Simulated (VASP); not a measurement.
OSZICAR of a VASP run on Ga:

File OSZICAR:
```
       N       E                     dE             d eps       ncg     rms           ort
SDA:   1    -0.148453809180E+00   -0.14845E+00    0.00000E+00    11   0.572E-05   0.000E+00
CGA:   2    -0.148455022074E+00   -0.12129E-05   -0.12238E-05    11   0.245E-05  -0.422E-06
CGA:   3    -0.148455981707E+00   -0.95963E-06   -0.96996E-06    11   0.306E-05  -0.450E-07
CGA:   4    -0.148457404747E+00   -0.14230E-05   -0.14375E-05    11   0.599E-05  -0.205E-07
CGA:   5    -0.148461195850E+00   -0.37911E-05   -0.40603E-05    11   0.107E-04   0.792E-07
SDA:   6    -0.148465456339E+00   -0.42605E-05   -0.41461E-05    11   0.854E-05   0.439E-05
SDA:   7    -0.148467969187E+00   -0.25128E-05   -0.35743E-05    11   0.103E-04  -0.343E-05
CGA:   8    -0.148470234630E+00   -0.22654E-05   -0.19655E-05    11   0.107E-05   0.680E-06
CGA:   9    -0.148471215266E+00   -0.98064E-06   -0.95824E-06    11   0.239E-05   0.183E-06
CGA:  10    -0.148472318971E+00   -0.11037E-05   -0.10684E-05    11   0.219E-05   0.450E-06
CGA:  11    -0.148473047414E+00   -0.72844E-06   -0.72282E-06    11   0.195E-05   0.228E-07
   1 F= -.14847305E+00 E0= -.14565262E+00  d E =-.564085E-02  mag=     1.0000
```

Question: Which electronic solver shows in the log?

Answer: It is steepest descent (the opening step of the all-band solvers) and then all-band conjugate gradients (ALGO = All or Conjugate). The INCAR had ALGO = All.

Question: How was spin treated?

Answer: Collinear spin (ISPIN = 2): the summary line carries one mag value, 1.00 μB in the cell.

Question: Can the final energy be trusted as converged?

Answer: Self-consistency was reached. It stopped with EDIFF = 1E-6, NELM = 200 (LDA (Ceperley-Alder, Perdew-Zunger), plane waves, VASP's LDA PAW potentials (set 64)). The atom may not be in its lowest state.

The cell is a free atom in a box. The total moment is imposed (NUPDOWN = 1) and is that of the ground-state doublet. But the single p electron is spread over two p orbitals (occupations 0.51 and 0.49), so this need not be the lowest orbital state.
